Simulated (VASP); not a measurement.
# MnRu3 in VASP: single point with PBE

Aim: the single point of MnRu3 with PBE.

All numbers are computed with VASP 6.6.1; they aren't measurements. Logs are shortened: lines on timing, memory, paths and dates and some standing lists are left out, and cuts for length are marked.

### 1 The structure

The cell holds a slab with vacuum, 4 atoms: a = 2.706 Å, b = 2.706 Å, c = 20.389 Å, α = 90.00°, β = 90.00°, γ = 120.00°.

The cell was built by a generator and needn't be a form met in nature.

### 2 Single point, PBE, collinear spin, typed start

INCAR

```
SYSTEM = MnRu3
  PREC = Accurate
  ENCUT = 520
  EDIFF = 1E-6
  ISMEAR = -1
  SIGMA = 0.1
  LREAL = .FALSE.
  LASPH = .TRUE.
  NELM = 150
  ALGO = Normal
  ISIF = 2
  LWAVE = .FALSE.
  LCHARG = .FALSE.
  ISPIN = 2
  MAGMOM = 0 0 0 0.684
  LORBIT = 11
  NUPDOWN = 0.684
  LMAXMIX = 4
  GGA = PE
  NBANDS = 40
```

KPOINTS

```
Automatic mesh
0
G
  8 8 1
  0 0 0
```

POSCAR

```
MnRu3
1.0
    2.7058000000      0.0000000000      0.0000000000
   -1.3529000000      2.3432920000      0.0000000000
    0.0000000000      0.0000000000     20.3888300000
Ru Mn
3 1
Direct
    0.0000000000      0.0000000000      0.3433250000
    0.6666670000      0.3333330000      0.4483310000
    0.0000000000      0.0000000000      0.5533370000
    0.3333330000      0.6666670000      0.6566750000
```

Potentials or basis: VASP PAW PBE potentials, release 64 (Ru_pv, Mn_pv).

Command:

```console
$ cat potpaw_PBE.64/Ru_pv/POTCAR potpaw_PBE.64/Mn_pv/POTCAR > POTCAR
$ mpirun -np 1 vasp_std > vasp.out
```

OUTCAR:

```text
SYSTEM = MnRu3
   PREC = Accurate
   ENCUT = 520
   EDIFF = 1E-6
   ISMEAR = -1
   LREAL = .FALSE.
   LASPH = .TRUE.
   NELM = 150
   ISIF = 2
   ISPIN = 2
   LORBIT = 11
   NUPDOWN = 0.684
   GGA = PE

 ion  position               nearest neighbor table
   1  0.000  0.000  0.343-   2 2.65   2 2.65   2 2.65
   2  0.667  0.333  0.448-   3 2.65   1 2.65   3 2.65   1 2.65   3 2.65   1 2.65
   3  0.000  0.000  0.553-   4 2.62   4 2.62   4 2.62   2 2.65   2 2.65   2 2.65
   4  0.333  0.667  0.657-   3 2.62   3 2.62   3 2.62

  LATTYP: Found a hexagonal cell.
 ALAT       =     2.7058000000
 C/A-ratio  =     7.5352317244

  Lattice vectors:

 A1 = (   2.7058000000,   0.0000000000,   0.0000000000)
 A2 = (  -1.3529000000,   2.3432920000,   0.0000000000)
 A3 = (   0.0000000000,   0.0000000000,  20.3888300000)

Analysis of symmetry for initial positions (statically):
=====================================================================
 Subroutine PRICEL returns:
 Original cell was already a primitive cell.

 Routine SETGRP: Setting up the symmetry group for a
 hexagonal supercell.

 Subroutine GETGRP returns: Found  6 space group operations
 (whereof  6 operations were pure point group operations)
 out of a pool of 24 trial point group operations.

The static configuration has the point symmetry C_3v.

Analysis of symmetry for dynamics (positions and initial velocities):
=====================================================================
 Subroutine PRICEL returns:
 Original cell was already a primitive cell.

 Routine SETGRP: Setting up the symmetry group for a
 hexagonal supercell.

 Subroutine GETGRP returns: Found  6 space group operations
 (whereof  6 operations were pure point group operations)
 out of a pool of 24 trial point group operations.

The dynamic configuration has the point symmetry C_3v.

Analysis of structural, dynamic, and magnetic symmetry:
=====================================================================
 Subroutine PRICEL returns:
 Original cell was already a primitive cell.

 Routine SETGRP: Setting up the symmetry group for a
 hexagonal supercell.

 Subroutine GETGRP returns: Found  6 space group operations
 (whereof  6 operations were pure point group operations)
 out of a pool of 24 trial point group operations.

The overall configuration has the point symmetry C_3v.

 Subroutine INISYM returns: Found  6 space group operations
 (whereof  6 operations are pure point group operations),
 and found     1 'primitive' translations

[... 111 lines left out ...]
   IVDW    =     0    specifies the selected vdW correction
   LEPSILON=     F    determine dielectric tensor
   LRPA    =     F    only Hartree local field effects (RPA)
 spin polarized calculation
  energy-cutoff  :      520.00
  volume of cell :      129.27
 maximum number of plane-waves:      3509
 NGX is ok and might be reduce to    20
   NGX =  9   NGY =  9   NGZ = 75

 number of electron      54.9999989 magnetization       0.6840000

 Free energy of the ion-electron system (eV)
  ---------------------------------------------------
  ext. energy  EPLUGINS =         0.00000000
  ---------------------------------------------------
  free energy    TOTEN  =       -34.13407289 eV

  energy without entropy =      -33.91245081  energy(sigma->0) =      -34.02326185

 E-fermi :   2.2104     XC(G=0):  -6.7297

 val. band max:        2.2063303827   @ k =   0.3750   0.1250   0.0000
 cond. band min:       1.9943575996   @ k =   0.3750   0.0000   0.0000
 fundamental gap:     -0.2119727830
 Fermi energy:         1.9589384773

 spin component 1

 k-point     1 :       0.0000    0.0000    0.0000
  band No.  band energies     occupation
      1     -46.6007      1.00000
      2     -46.1575      1.00000
      3     -46.1575      1.00000
      4     -41.2863      1.00000
      5     -40.6677      1.00000
      6     -40.6048      1.00000
[... 409 lines left out ...]
     38      10.8927      0.00000
     39      10.9947      0.00000
 Fermi energy:         2.2103846921

 spin component 2

 k-point     1 :       0.0000    0.0000    0.0000
  band No.  band energies     occupation
      1     -44.8486      1.00000
      2     -44.7830      1.00000
      3     -44.7830      1.00000
      4     -41.4289      1.00000
      5     -40.8965      1.00000
      6     -40.6968      1.00000
[... 409 lines left out ...]
     38      10.7543      0.00000
     39      11.1571      0.00000
 [bands above 39 left out]

------------------------ aborting loop because EDIFF is reached ----------------------------------------

  FORCE on cell =-STRESS in cart. coord.  units (eV):
  Direction    XX          YY          ZZ          XY          YZ          ZX
  --------------------------------------------------------------------------------------
  -------------------------------------------------------------------------------------
  Total       -4.4406992     -4.4407010     -1.6108458     -0.0000000      0.0000000      0.0000000
  in kB      -55.0360854    -55.0361071    -19.9641191     -0.0000000      0.0000000      0.0000000
  external PRESSURE =     -43.3454372 kB  Pullay stress =       0.0000000 kB

 VOLUME and BASIS-vectors are now :
 -----------------------------------------------------------------------------
  energy-cutoff  :      520.00
  volume of cell :      129.27
      direct lattice vectors                 reciprocal lattice vectors
     2.705800000  0.000000000  0.000000000     0.369576465  0.213375030  0.000000000
    -1.352900000  2.343292000  0.000000000     0.000000000  0.426750059  0.000000000
     0.000000000  0.000000000 20.388830000     0.000000000  0.000000000  0.049046463

 POSITION                                       TOTAL-FORCE (eV/Angst)
 -----------------------------------------------------------------------------------
      0.00000      0.00000      7.00000        -0.000000      0.000000      0.692069
      1.35290      0.78110      9.14094         0.000000      0.000000     -1.206371
      0.00000      0.00000     11.28189        -0.000000      0.000000      1.078277
     -0.00000      1.56220     13.38883         0.000000     -0.000000     -0.563975
 -----------------------------------------------------------------------------------
    total drift:                               -0.000402      0.000232      0.001059

  FREE ENERGIE OF THE ION-ELECTRON SYSTEM (eV)
  ---------------------------------------------------
  free  energy   TOTEN  =       -34.1340728886 eV

  energy  without entropy=      -33.9124508098  energy(sigma->0) =      -34.02326185

 total charge

# of ion       s       p       d       tot
------------------------------------------
    1        0.383   6.212   5.938  12.532
    2        0.402   6.307   5.944  12.654
    3        0.403   6.297   5.948  12.647
    4        0.344   6.213   5.024  11.582
--------------------------------------------------
tot          1.533  25.029  22.853  49.415

 magnetization (x)

# of ion       s       p       d       tot
------------------------------------------
    1       -0.007  -0.013  -0.243  -0.263
    2        0.001   0.002  -0.108  -0.105
    3       -0.007  -0.010  -0.271  -0.288
    4        0.002  -0.002   1.392   1.392
--------------------------------------------------
tot         -0.011  -0.023   0.771   0.736
```

OSZICAR:

```text
N       E                     dE             d eps       ncg     rms          rms(c)
DAV:   1     0.612389895342E+03    0.61239E+03   -0.33431E+04  1800   0.136E+03
DAV:   2    -0.205764491928E+02   -0.63297E+03   -0.61041E+03  1688   0.431E+02
DAV:   3    -0.382871252208E+02   -0.17711E+02   -0.17288E+02  1840   0.868E+01
[... 29 lines left out ...]
DAV:  33    -0.341340656160E+02   -0.58970E-05   -0.21236E-06  1216   0.469E-03    0.434E-03
DAV:  34    -0.341340689586E+02   -0.33426E-05   -0.57957E-07  1176   0.270E-03    0.401E-03
DAV:  35    -0.341340708168E+02   -0.18583E-05   -0.16147E-07  1128   0.144E-03    0.361E-03
DAV:  36    -0.341340722969E+02   -0.14800E-05   -0.13201E-07  1120   0.992E-04    0.274E-03
DAV:  37    -0.341340728886E+02   -0.59172E-06   -0.91067E-08  1080   0.960E-04
   1 F= -.34134073E+02 E0= -.34023262E+02  d E =-.221622E+00  mag=     0.6840
```

It took 2.6 min on 1 thread of Intel Xeon 6975P-C (Granite Rapids), shared host; peak memory 0.32 GiB.

Results:

```yaml
Free_energy: -34.1341 eV
Largest_force: 1.206 eV/Å
Net_moment: 0.68 μB per cell
Site_moments: Ru -0.26, -0.10, -0.29; Mn +1.39 μB
Valence_electrons_inside_the_program's_atomic_spheres: Ru 12.53, 12.65; Mn 11.58
```

Forces on the atoms (eV/Å):
```
Ru   0.000  0.000  0.692
Ru   0.000  0.000 -1.206
Ru   0.000  0.000  1.078
Mn   0.000  0.000 -0.564
```

Caveat: the total moment is fixed, so each spin has its own Fermi level.
